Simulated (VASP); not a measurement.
Calculation: G0W0 on PBE orbitals, VASP's PBE PAW potentials (set 64) (plane waves; VASP 6.6.1).

A VASP calculation is set up with these files.

POSCAR:
```
SnSe
1
    0.0000000000     3.0104350000     3.0104350000
    3.0104350000     0.0000000000     3.0104350000
    3.0104350000     3.0104350000     0.0000000000
Sn Se
1 1
Direct
  0.0000000000   0.0000000000   0.0000000000
  0.5000000000   0.5000000000   0.5000000000
```

### KPOINTS
```
Automatic mesh
0
Gamma
5 5 5
0 0 0
```

INCAR:
```
SYSTEM = SnSe
PREC = Normal
ENCUT = 500
ALGO = EVGW0
LREAL = .FALSE.
LASPH = .TRUE.
ISMEAR = 0
SIGMA = 0.01
GGA = PE
LWAVE = .TRUE.
LCHARG = .FALSE.
NBANDS = 96
ENCUTGW = 170
NELMGW = 1
NOMEGA = 64
NBANDSGW = 20
LSPECTRALGW = .TRUE.
```

POTCAR, in this order: Sn_d_GW Se_GW (PBE.64 set). Program: vasp_std. Read from the step before: W*.

The run wrote:

OUTCAR:
```
 ion  position               nearest neighbor table
   1  0.000  0.000  0.000-
   2  0.500  0.500  0.500-
  LATTYP: Found a face centered cubic cell.
 ALAT       =     6.0208700000
 Subroutine PRICEL returns:
 Original cell was already a primitive cell.
 Subroutine GETGRP returns: Found 48 space group operations
The static configuration has the point symmetry O_h .
The dynamic configuration has the point symmetry O_h .
 Subroutine INISYM returns: Found 48 space group operations
 Subroutine IBZKPT returns following result:
 Found     10 irreducible k-points:

 Following reciprocal coordinates:
            Coordinates               Weight
  0.000000  0.000000  0.000000      1.000000
  0.200000  0.000000  0.000000      8.000000
  0.400000  0.000000  0.000000      8.000000
  0.200000  0.200000  0.000000      6.000000
  0.400000  0.200000  0.000000     24.000000
 -0.400000  0.200000  0.000000     24.000000
 -0.200000  0.200000  0.000000     12.000000
  0.400000  0.400000  0.000000      6.000000
 -0.400000  0.400000  0.000000     12.000000
 -0.400000  0.400000  0.200000     24.000000
 Subroutine IBZKPT_HF returns following result:
   k-points           NKPTS =     10   k-points in BZ     NKDIM =    125   number of bands    NBANDS=     96
   number of dos      NEDOS =    301   number of ions     NIONS =      2
   total plane-waves  NPLWV =  13824
   dimension x,y,z NGX =    24 NGY =   24 NGZ =   24
   dimension x,y,z NGXF=    48 NGYF=   48 NGZF=   48
   ions per type =               1   1
   PREC   = normal    normal or accurate (medium, high low for compatibility)
   ISTART =      1    job   : 0-new  1-cont  2-samecut
   ICHARG =      0    charge: 1-file 2-atom 10-const
   ISPIN  =      1    spin polarized calculation?
   LNONCOLLINEAR =      F non collinear calculations
   LSORBIT =      F    spin-orbit coupling
   INIWAV =      1    electr: 0-lowe 1-rand  2-diag
...
```

File OSZICAR:
```
energies w=
    0.000    0.000    0.423    0.000    0.846    0.000    1.266    0.000
    1.684    0.000    2.098    0.000    2.508    0.000    2.914    0.000
    3.314    0.000    3.709    0.000    4.098    0.000    4.482    0.000
    4.861    0.000    5.234    0.000    5.603    0.000    5.968    0.000
    6.329    0.000    6.686    0.000    7.041    0.000    7.394    0.000
    7.745    0.000    8.096    0.000    8.448    0.000    8.800    0.000
    9.154    0.000    9.511    0.000    9.872    0.000   10.237    0.000
   10.609    0.000   10.987    0.000   11.375    0.000   11.772    0.000
   12.180    0.000   12.602    0.000   13.039    0.000   13.494    0.000
   13.968    0.000   14.464    0.000   14.987    0.000   15.539    0.000
   16.124    0.000   16.748    0.000   17.416    0.000   18.135    0.000
   18.913    0.000   19.760    0.000   20.687    0.000   21.709    0.000
   22.844    0.000   24.113    0.000   25.544    0.000   27.174    0.000
   29.048    0.000   31.228    0.000   33.800    0.000   36.879    0.000
   40.632    0.000   45.309    0.000   51.294    0.000   59.217    0.000
   70.189    0.000   86.361    0.000  112.521    0.000  161.920    0.000
NQ=   1    0.0000    0.0000    0.0000,
 performed        253000 updates of chi_q(r,r)
NQ=   2    0.2000    0.0000    0.0000,
 performed        732000 updates of chi_q(r,r)
NQ=   3    0.4000    0.0000    0.0000,
 performed       1211000 updates of chi_q(r,r)
NQ=   4    0.2000    0.2000    0.0000,
 performed       1637000 updates of chi_q(r,r)
NQ=   5    0.4000    0.2000    0.0000,
 performed       2285000 updates of chi_q(r,r)
NQ=   6   -0.4000    0.2000    0.0000,
 performed       2933000 updates of chi_q(r,r)
NQ=   7   -0.2000    0.2000    0.0000,
 performed       3474000 updates of chi_q(r,r)
NQ=   8    0.4000    0.4000    0.0000,
 performed       3900000 updates of chi_q(r,r)
NQ=   9   -0.4000    0.4000    0.0000,
 performed       4441000 updates of chi_q(r,r)
NQ=  10   -0.4000    0.4000    0.2000,
 performed       5097000 updates of chi_q(r,r)
 resolving degeneracies of screened two electron integrals
```

File OUTCAR:
```


 k-point   1 :       0.0000    0.0000    0.0000
  band No.  KS-energies  QP-energies   sigma(KS)   V_xc(KS)     V^pw_x(r,r')   Z            occupation Imag(sigma)

      1     -17.2318     -19.2261     -20.5668     -17.5032     -27.0438       0.6510       2.0000       0.2461
      2     -17.2318     -19.2261     -20.5668     -17.5032     -27.0438       0.6510       2.0000       0.2461
      3     -17.2318     -19.2261     -20.5668     -17.5032     -27.0438       0.6510       2.0000       0.2461
      4     -17.2294     -19.2592     -20.5969     -17.5180     -27.1042       0.6593       2.0000       0.2676
      5     -17.2294     -19.2592     -20.5969     -17.5180     -27.1042       0.6593       2.0000       0.2676
      6      -9.4721      -9.4518     -11.9566     -11.9898     -19.4097       0.6093       2.0000       1.2233
      7      -0.6820      -0.7859     -11.9846     -11.8413     -14.3104       0.7246       2.0000       0.2844
      8       2.2054       1.9570     -11.9923     -11.6425     -14.1695       0.7102       2.0000       0.1146
      9       2.2054       1.9570     -11.9923     -11.6425     -14.1695       0.7102       2.0000       0.1146
     10       2.2054       1.9570     -11.9923     -11.6425     -14.1695       0.7102       2.0000       0.1146
     11       8.7052       8.8549     -10.4529     -10.6627      -5.5930       0.7136       0.0000      -0.2222
     12       8.7052       8.8549     -10.4529     -10.6627      -5.5930       0.7136       0.0000      -0.2222
     13       8.7052       8.8549     -10.4529     -10.6627      -5.5930       0.7136       0.0000      -0.2222
     14      10.2606      10.2099      -8.6643      -8.5977      -4.0737       0.7607       0.0000      -0.1875
     15      10.2606      10.2099      -8.6643      -8.5977      -4.0737       0.7607       0.0000      -0.1875
     16      10.2606      10.2099      -8.6643      -8.5977      -4.0737       0.7607       0.0000      -0.1875
     17      12.5456      12.5864      -9.7744      -9.8291      -4.8086       0.7467       0.0000      -0.3320
     18      12.5456      12.5864      -9.7744      -9.8291      -4.8086       0.7467       0.0000      -0.3320
     19      12.6183      12.3791      -6.9660      -6.6498      -1.7801       0.7563       0.0000      -0.2680
     20      13.6335      13.7080      -8.6989      -8.7966      -3.3765       0.7634       0.0000      -0.4088

 k-point   2 :       0.2000    0.0000    0.0000
  band No.  KS-energies  QP-energies   sigma(KS)   V_xc(KS)     V^pw_x(r,r')   Z            occupation Imag(sigma)

      1     -17.2321     -19.2411     -20.5809     -17.5076     -27.0712       0.6537       2.0000       0.2599
      2     -17.2321     -19.2411     -20.5809     -17.5076     -27.0712       0.6537       2.0000       0.2599
      3     -17.2321     -19.2411     -20.5809     -17.5076     -27.0712       0.6537       2.0000       0.2599
      4     -17.2268     -19.2386     -20.5841     -17.5137     -27.0690       0.6552       2.0000       0.2530
      5     -17.2268     -19.2386     -20.5841     -17.5137     -27.0690       0.6552       2.0000       0.2530
      6      -9.2039      -9.1937     -12.1216     -12.1380     -19.4427       0.6146       2.0000       1.1641
      7      -1.8970      -2.0792     -11.6414     -11.3793     -14.9565       0.6952       2.0000       0.4069
      8       2.2588       2.0035     -11.9875     -11.6298     -14.0966       0.7138       2.0000       0.1132
      9       2.2588       2.0035     -11.9875     -11.6298     -14.0966       0.7138       2.0000       0.1132
     10       3.1176       2.9646     -11.7595     -11.5509     -12.8628       0.7339       2.0000       0.0765
     11       7.0390       7.1399     -10.1250     -10.2612      -6.1725       0.7405       0.0000      -0.1164
     12       7.2766       7.3788     -10.1256     -10.2645      -6.0471       0.7359       0.0000      -0.1314
     13       7.2766       7.3788     -10.1256     -10.2645      -6.0471       0.7359       0.0000      -0.1314
     14      10.3439      10.2617      -8.3790      -8.2699      -3.6110       0.7530       0.0000      -0.2031
     15      11.1381      11.1065      -8.8018      -8.7599      -3.9695       0.7544       0.0000      -0.2346
     16      11.1381      11.1065      -8.8018      -8.7599      -3.9695       0.7544       0.0000      -0.2346
     17      14.7807      14.8436     -10.0929     -10.1773      -4.3561       0.7448       0.0000      -0.6381
     18      14.7807      14.8436     -10.0929     -10.1773      -4.3561       0.7448       0.0000      -0.6381
     19      15.0529      14.9489      -7.9375      -7.7984      -2.3964       0.7479       0.0000      -0.4517
     20      15.7634      15.8613      -8.8947      -9.0219      -3.1371       0.7701       0.0000      -0.6766

 k-point   3 :       0.4000    0.0000    0.0000
  band No.  KS-energies  QP-energies   sigma(KS)   V_xc(KS)     V^pw_x(r,r')   Z            occupation Imag(sigma)

      1     -17.2371     -19.2540     -20.5885     -17.5046     -27.0886       0.6540       2.0000       0.2789
      2     -17.2371     -19.2540     -20.5885     -17.5046     -27.0886       0.6540       2.0000       0.2789
      3     -17.2295     -19.2301     -20.5709     -17.5042     -27.0467       0.6523       2.0000       0.2490
      4     -17.2197     -19.2414     -20.5939     -17.5222     -27.0727       0.6582       2.0000       0.2498
      5     -17.2197     -19.2414     -20.5939     -17.5222     -27.0727       0.6582       2.0000       0.2498
      6      -8.6574      -8.6464     -12.5160     -12.5338     -19.5976       0.6203       2.0000       1.0461
      7      -3.4040      -3.6527     -11.0822     -10.7138     -15.2710       0.6749       2.0000       0.6223
      8       2.4121       2.1463     -12.0624     -11.6920     -14.0760       0.7177       2.0000       0.1054
      9       2.4121       2.1463     -12.0624     -11.6920     -14.0760       0.7177       2.0000       0.1054
     10       4.1121       4.0370     -10.5197     -10.4204     -10.1765       0.7572       2.0000       0.0285
     11       5.3496       5.3871     -10.9877     -11.0376      -8.3481       0.7519       0.0000      -0.0518
     12       5.8543       5.9170      -9.8831      -9.9666      -6.4168       0.7501       0.0000      -0.0822
     13       5.8543       5.9170      -9.8831      -9.9666      -6.4168       0.7501       0.0000      -0.0822
     14      11.8335      11.7579      -8.6635      -8.5611      -3.5042       0.7381       0.0000      -0.2828
     15      13.4040      13.4065      -9.0288      -9.0322      -3.6971       0.7390       0.0000      -0.3498
     16      13.4040      13.4065      -9.0288      -9.0322      -3.6971       0.7390       0.0000      -0.3498
     17      15.4734      15.5354      -9.1715      -9.2555      -3.3801       0.7383       0.0000      -0.6062
     18      16.9438      16.9388      -9.2337      -9.2270      -3.1760       0.7494       0.0000      -0.7554
     19      16.9438      16.9388      -9.2337      -9.2270      -3.1760       0.7494       0.0000      -0.7554
     20      19.0233      19.3112     -10.0975     -10.4806      -3.8502       0.7514       0.0000      -1.0288

 k-point   4 :       0.2000    0.2000    0.0000
  band No.  KS-energies  QP-energies   sigma(KS)   V_xc(KS)     V^pw_x(r,r')   Z            occupation Imag(sigma)

      1     -17.2369     -19.2533     -20.5851     -17.5066     -27.1008       0.6550       2.0000       0.2825
      2     -17.2340     -19.2203     -20.5630     -17.4996     -27.0410       0.6484       2.0000       0.2474
      3     -17.2262     -19.2412     -20.5857     -17.5145     -27.0702       0.6561       2.0000       0.2526
      4     -17.2262     -19.2412     -20.5857     -17.5145     -27.0702       0.6561       2.0000       0.2526
      5     -17.2262     -19.2412     -20.5857     -17.5145     -27.0702       0.6561       2.0000       0.2526
      6      -9.1147      -9.1075     -12.1824     -12.1940     -19.4582       0.6174       2.0000       1.1470
      7      -1.8076      -1.9959     -11.6987     -11.4309     -14.8948       0.7034       2.0000       0.3961
      8       1.6349       1.3662     -11.6524     -11.2715     -14.0173       0.7056       2.0000       0.1393
      9       1.6349       1.3662     -11.6524     -11.2715     -14.0173       0.7056       2.0000       0.1393
     10       3.4450       3.2673     -11.9612     -11.7205     -13.0582       0.7382       2.0000       0.0734
     11       5.9258       6.0269     -10.1753     -10.3105      -6.7384       0.7482       0.0000      -0.0848
     12       8.6923       8.8330     -10.4802     -10.6766      -5.7466       0.7165       0.0000      -0.2096
     13       8.6923       8.8330     -10.4802     -10.6766      -5.7466       0.7165       0.0000      -0.2096
     14       8.7217       8.5963      -8.1546      -7.9901      -3.8470       0.7619       0.0000      -0.1284
     15      12.5330      12.5447      -9.1036      -9.1192      -3.8793       0.7485       0.0000      -0.3514
     16      12.5330      12.5447      -9.1036      -9.1192      -3.8793       0.7485       0.0000      -0.3514
     17      13.0568      13.1038      -9.8348      -9.8981      -4.7285       0.7430       0.0000      -0.3677
     18      13.8341      13.9072      -9.1640      -9.2610      -3.8155       0.7538       0.0000      -0.4183
     19      15.4223      15.2501      -7.5312      -7.2996      -2.0077       0.7439       0.0000      -0.4153
     20      18.0185      18.2569      -9.6795      -9.9876      -3.5345       0.7737       0.0000      -1.0229

 k-point   5 :       0.4000    0.2000    0.0000
  band No.  KS-energies  QP-energies   sigma(KS)   V_xc(KS)     V^pw_x(r,r')   Z            occupation Imag(sigma)

      1     -17.2429     -19.2486     -20.5685     -17.4963     -27.0924       0.6528       2.0000       0.2917
      2     -17.2323     -19.2254     -20.5664     -17.5015     -27.0448       0.6503       2.0000       0.2494
      3     -17.2297     -19.2533     -20.5963     -17.5148     -27.0952       0.6567       2.0000       0.2698
      4     -17.2217     -19.2368     -20.5847     -17.5165     -27.0578       0.6568       2.0000       0.2458
      5     -17.2186     -19.2438     -20.5950     -17.5233     -27.0725       0.6593       2.0000       0.2482
      6      -8.6510      -8.6509     -12.5317     -12.5319     -19.5869       0.6230       2.0000       1.0398
      7      -2.7719      -3.0148     -11.2810     -10.9280     -15.0892       0.6881       2.0000       0.5307
      8       1.2533       0.9673     -11.2449     -10.8430     -13.5643       0.7116       2.0000       0.1627
      9       1.4850       1.2063     -11.5379     -11.1441     -13.8937       0.7080       2.0000       0.1486
...
```
(Selected blocks of OUTCAR.)

The mesh is coarse and the basis finite, so the quasiparticle values are not converged.

The structure comes from a computed database's SnSe entry (Fm-3m); how it stands against other phases isn't given here. The cell was not relaxed at this level.
